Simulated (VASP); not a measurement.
A run of VASP 6.6.1 is set up as follows.

Contents of INCAR:

```
PREC = Accurate
ENCUT = 520
EDIFF = 1E-7
ISMEAR = 0
SIGMA = 0.05
LREAL = F
LASPH = T
NELM = 150
ALGO = Fast
ISIF = 2
LWAVE = F
LCHARG = T
ISPIN = 2
MAGMOM = 6.74 0
LORBIT = 11
LMAXMIX = 6
GGA = PE
LELF = T
LVHAR = T
NBANDS = 22
```

File KPOINTS:

```
Automatic mesh
0
Gamma
  10 10 10
```

File POSCAR:

```
CmC
1.0
    0.0000000000      2.7693610972      2.7693610972
    2.7693610972      0.0000000000      2.7693610972
    2.7693610972      2.7693610972      0.0000000000
Cm C
1 1
Direct
    0.0000000000      0.0000000000      0.0000000000
    0.2500000000      0.2500000000      0.2500000000
```

Potentials or basis: VASP PAW PBE potentials, release 64 (Cm, C).

The run is started by

```sh
$ cat potpaw_PBE.64/Cm/POTCAR potpaw_PBE.64/C/POTCAR > POTCAR
$ mpirun -np 1 vasp_std > vasp.out
```

**Question.** Estimate the site moments.

**Answer.** Cm +6.36; C -0.39 μB.

**Question.** Predict the net moment.

**Answer.** 6.02 μB per cell.

**Question.** What does it give for the band gap on the k mesh?

**Answer.** None (metal or under the smearing width).

Caveat: the magnetic or orbital state may not be the lowest; spin-orbit coupling is left out, which moves the levels of the heavy elements. The state reached can hang on the start; a lower one may exist.

Timing: the PBE single point behind this (2 atoms in its input) took 2.9 min of wall time on one MPI rank of Intel Xeon Platinum 8488C (Sapphire Rapids). The host was shared with other jobs.
